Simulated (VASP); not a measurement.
A convergence study with VASP on Ti (hcp): one setting is varied, all else stays as given below, so the limit is that of these other settings.

```yaml
crystal:
  lattice:
    - [1.47500, -2.55477, 0.00000]
    - [1.47500, 2.55477, 0.00000]
    - [0.00000, 0.00000, 4.68000]
  atoms:
    - { symbol: Ti, position: [0.33333, 0.66667, 0.25000] }
    - { symbol: Ti, position: [0.66667, 0.33333, 0.75000] }
```

Computed with PBEsol GGA, VASP's PBE PAW potentials (set 64) (plane waves; VASP). The tightest run used: 550 eV cut-off, 20×20×11 Monkhorst-Pack mesh, first-order Methfessel-Paxton smearing of 0.10 eV, potentials Ti_sv.

| setting | E (eV/atom) | pressure (GPa) | irreducible k-points |
|---|---|---|---|
| 1×1×1 mesh | -8.2355 | 32.72 | 1 |
| 2×2×1 mesh | -8.5118 | -7.33 | 2 |
| 3×3×2 mesh | -8.3256 | -6.55 | 3 |
| 4×4×2 mesh | -8.3549 | -6.05 | 6 |
| 5×5×3 mesh | -8.3197 | -6.16 | 10 |
| 6×6×3 mesh | -8.3172 | -5.78 | 24 |
| 7×7×4 mesh | -8.3162 | -5.50 | 16 |

Problem. These are the cheaper rows. Estimate the results at 20×20×11 mesh, and how far the last row shown lies from them.

Solution. 
```csv
quantity,tightest run,last row shown is off by
E (eV/atom),-8.3213,0.0051
pressure (GPa),-5.98,0.48
```

The compound is Ti in the hcp structure. The cell was not relaxed at this level.
